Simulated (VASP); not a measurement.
A cell of SnO (litharge) near equilibrium:

```
CELL_PARAMETERS angstrom
      3.86779     0.00000     0.00000
      0.00000     3.86779     0.00000
      0.00000     0.00000     5.05264
ATOMIC_POSITIONS crystal
  Sn 0.50000 0.00000 0.76982
  Sn 0.00000 0.50000 0.23018
  O  0.50000 0.50000 0.00000
  O  0.00000 0.00000 0.00000
```

Calculation: PBE GGA, VASP's PBE PAW potentials (set 64) (plane waves; VASP).

Without a dispersion term in the relaxation, distances and binding between the weakly bound layers, chains or molecules are unreliable, and so is what depends on them. Unless said otherwise, spin-orbit coupling is left out, though it shifts the bands of the heavy elements here.

```csv
run,ΔE (meV/atom),σxx,σyy,σzz,"largest shear component, with its sign (GPa)",largest force (eV/Å),gap (eV)
as it is,0.0,-0.04,-0.04,-0.08,0.00,0.000,0.46
after one change,0.4,-0.03,-0.03,-0.07,0.74,0.000,0.45
```
Stress is in GPa, positive when the cell is compressed; gaps are those on the k-mesh, and 0.00 means metallic.

**Question.** Name the change that produced these shifts.
(A) isotropic strain of -1.5 %
(B) shear strain γ_xy = -1.0 %
(C) uniaxial strain of -0.5 % along x
(D) atom 2 (Sn) moved by -0.200 Å along y

**Answer.** B, shear strain γ_xy = -1.0 %

The compound is SnO in the litharge structure.
